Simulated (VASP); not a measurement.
All values below come from PBEsol GGA, VASP's PBE PAW potentials (set 64) (plane waves; VASP).

VASP input:

**INCAR**
```
# general
SYSTEM   =  Ga2O3
PREC     =  Accurate
ENCUT    =  620
LREAL    =  .False.
LASPH    =  .True.

# electronic loop
EDIFF    =  1E-6
NELM     =  100
ALGO     =  Normal
LMAXMIX  =  4

# smearing
ISMEAR   =  0
SIGMA    =  0.05

# functional
GGA      =  PS

# ions
IBRION   =  2
NSW      =  40
ISIF     =  4
EDIFFG   =  -0.005

# output
LWAVE    =  .False.
LCHARG   =  .False.
```

### KPOINTS
```
Automatic mesh
0
Gamma
6 6 6
0 0 0
```

### POSCAR
```
Ga2O3
1
    4.7138520219    -2.5032273546    -0.0041615541
    4.7138520219     2.5032273546    -0.0041615541
    3.3881920776     0.0000000000     4.1239207251
Ga O
4 6
Direct
  0.8558658125   0.8558658125   0.8558658125
  0.3558658125   0.3558658125   0.3558658125
  0.1441341875   0.1441341875   0.1441341875
  0.6441341875   0.6441341875   0.6441341875
  0.4471710976   0.0528289024   0.7500000000
  0.0528289024   0.7500000000   0.4471710976
  0.5528289024   0.9471710976   0.2500000000
  0.2500000000   0.5528289024   0.9471710976
  0.9471710976   0.2500000000   0.5528289024
  0.7500000000   0.4471710976   0.0528289024
```

POTCAR, in this order: Ga_d O (PBE.64 set). Program: vasp_std.

What VASP printed:

**OUTCAR**
```
 ion  position               nearest neighbor table
   1  0.856  0.856  0.856-   9 1.93   7 1.93   8 1.93  10 2.08   6 2.08   5 2.08   4 2.85
   2  0.356  0.356  0.356-  10 1.93   5 1.93   6 1.93   9 2.08   8 2.08   7 2.08   3 2.85
   3  0.144  0.144  0.144-   6 1.93   5 1.93  10 1.93   8 2.08   9 2.08   7 2.08   2 2.85
   4  0.644  0.644  0.644-   8 1.93   7 1.93   9 1.93   6 2.08  10 2.08   5 2.08   1 2.85
   5  0.447  0.053  0.750-   2 1.93   3 1.93   1 2.08   4 2.08
   6  0.053  0.750  0.447-   3 1.93   2 1.93   4 2.08   1 2.08
   7  0.553  0.947  0.250-   1 1.93   4 1.93   3 2.08   2 2.08
   8  0.250  0.553  0.947-   4 1.93   1 1.93   3 2.08   2 2.08
   9  0.947  0.250  0.553-   1 1.93   4 1.93   2 2.08   3 2.08
  10  0.750  0.447  0.053-   2 1.93   3 1.93   1 2.08   4 2.08
  LATTYP: Found a trigonal (rhomboedric) cell.
 ALAT       =     5.3372807113
 COS(alpha) =     0.5600629909
 Subroutine PRICEL returns:
 Original cell was already a primitive cell.
 Subroutine GETGRP returns: Found 12 space group operations
The static configuration has the point symmetry S_6 .
 The point group associated with its full space group is D_3d.
The dynamic configuration has the point symmetry S_6 .
 Subroutine INISYM returns: Found 12 space group operations
 Subroutine IBZKPT returns following result:
 Found     32 irreducible k-points:

 Following reciprocal coordinates:
            Coordinates               Weight
  0.000000  0.000000  0.000000      1.000000
  0.166667 -0.000000  0.000000      6.000000
  0.333333 -0.000000  0.000000      6.000000
  0.500000 -0.000000  0.000000      3.000000
  0.166667  0.166667  0.000000      6.000000
  0.333333  0.166667  0.000000     12.000000
  0.500000  0.166667  0.000000     12.000000
 -0.333333  0.166667  0.000000     12.000000
 -0.166667  0.166667  0.000000      6.000000
  0.333333  0.333333  0.000000      6.000000
  0.500000  0.333333  0.000000     12.000000
 -0.333333  0.333333  0.000000      6.000000
  0.500000  0.500000  0.000000      3.000000
  0.166667  0.166667  0.166667      2.000000
...
```

OSZICAR:
```
       N       E                     dE             d eps       ncg     rms          rms(c)
DAV:   1     0.128078208355E+04    0.12808E+04   -0.44920E+04  3892   0.353E+03
DAV:   2     0.223098148698E+03   -0.10577E+04   -0.10151E+04  3384   0.888E+02
DAV:   3    -0.480474058037E+02   -0.27115E+03   -0.26385E+03  3900   0.288E+02
DAV:   4    -0.703889896353E+02   -0.22342E+02   -0.22140E+02  4072   0.881E+01
DAV:   5    -0.712658207859E+02   -0.87683E+00   -0.87444E+00  4476   0.177E+01    0.156E+01
DAV:   6    -0.638470282818E+02    0.74188E+01   -0.28813E+01  6076   0.616E+01    0.461E+00
DAV:   7    -0.639138440554E+02   -0.66816E-01   -0.25200E+00  3648   0.903E+00    0.312E+00
DAV:   8    -0.638526468750E+02    0.61197E-01   -0.44283E-01  4880   0.515E+00    0.115E+00
DAV:   9    -0.638264561516E+02    0.26191E-01   -0.15554E-01  5316   0.435E+00    0.149E-01
DAV:  10    -0.638271952972E+02   -0.73915E-03   -0.93986E-03  4472   0.922E-01    0.467E-02
DAV:  11    -0.638272514605E+02   -0.56163E-04   -0.10901E-03  4352   0.405E-01    0.197E-02
DAV:  12    -0.638272623995E+02   -0.10939E-04   -0.16643E-04  4160   0.115E-01    0.119E-02
DAV:  13    -0.638272633242E+02   -0.92473E-06   -0.17854E-05  4384   0.251E-02    0.295E-03
DAV:  14    -0.638272630638E+02    0.26041E-06   -0.97955E-07  2424   0.773E-03
   1 F= -.63827263E+02 E0= -.63827263E+02  d E =-.638273E+02
```

**OUTCAR**
```
------------------------ aborting loop because EDIFF is reached ----------------------------------------
  FORCE on cell =-STRESS in cart. coord.  units (eV):
  Direction    XX          YY          ZZ          XY          YZ          ZX
  --------------------------------------------------------------------------------------
  Total       -0.2012297     -0.2287115     -0.2258773     -0.0000000      0.0000000      0.0088252
  in kB       -3.3103297     -3.7624181     -3.7157956     -0.0000000      0.0000000      0.1451796
  external PRESSURE =      -3.5961811 kB  Pullay stress =       0.0000000 kB
  volume of cell :       97.39
      direct lattice vectors                 reciprocal lattice vectors
     4.713852022 -2.503227355 -0.004161554     0.105993483 -0.199742145 -0.087083701
     4.713852022  2.503227355 -0.004161554     0.105993483  0.199742145 -0.087083701
     3.388192078  0.000000000  4.123920725     0.000213921  0.000000000  0.242311931
 POSITION                                       TOTAL-FORCE (eV/Angst)
 -----------------------------------------------------------------------------------
     10.96869      0.00000      3.52240         0.004077     -0.000000      0.001309
      4.56074      0.00000      1.46460         0.004077     -0.000000      0.001309
      1.84721      0.00000      0.59320        -0.004077     -0.000000     -0.001309
      8.25516      0.00000      2.65100        -0.004077     -0.000000     -0.001309
      4.89807     -0.98713      3.09086        -0.000000      0.001706     -0.000000
      5.29952      1.74518      1.84076         0.000452     -0.000853     -0.001407
      7.91783      0.98713      1.02474        -0.000000     -0.001706     -0.000000
      6.99361      0.75805      3.90272         0.000452      0.000853     -0.001407
      7.51638     -1.74518      2.27484        -0.000452      0.000853      0.001407
      5.82228     -0.75805      0.21288        -0.000452     -0.000853      0.001407
 -----------------------------------------------------------------------------------
    total drift:                               -0.000000     -0.000000     -0.000000
  FREE ENERGIE OF THE ION-ELECTRON SYSTEM (eV)
  ---------------------------------------------------
  free  energy   TOTEN  =       -63.8272630638 eV

  energy  without entropy=      -63.8272630638  energy(sigma->0) =      -63.82726306

 reached required accuracy - stopping structural energy minimisation
```
(Selected blocks of OUTCAR.)

The compound is Ga2O3 in the corundum structure, the metastable α form; monoclinic β is stable. The starting cell comes from an earlier relaxation, but it isn't free of stress: a pressure of about -3.6 kB remains, which this run can't relax, as ISIF = 4 holds the volume fixed.
